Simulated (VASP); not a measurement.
A 63-atom supercell of C (diamond) holds Mg on the C site with a neighbouring C vacancy in charge state +0. It is relaxed twice, with the total moment held at 0 and at 2 μB. Calculation: PBE GGA, VASP's PBE PAW potentials (set 64) (plane waves; VASP). Settings: PREC = Normal, LREAL = Auto, ISYM = 0, EDIFF = 1E-5, 400 eV cut-off, 1×1×1 Γ-centred mesh, Gaussian smearing of 0.050 eV, potentials C Mg.

The supercell is sampled at Γ alone, which is coarse: total energies, pressure and levels can be off, energies of defects by several tenths of an eV.

Which spin state lies lower, and by how much?

The state with 0 μB lies lower, by 0.88 eV.

The cell is a supercell with a defect, built from C (diamond).
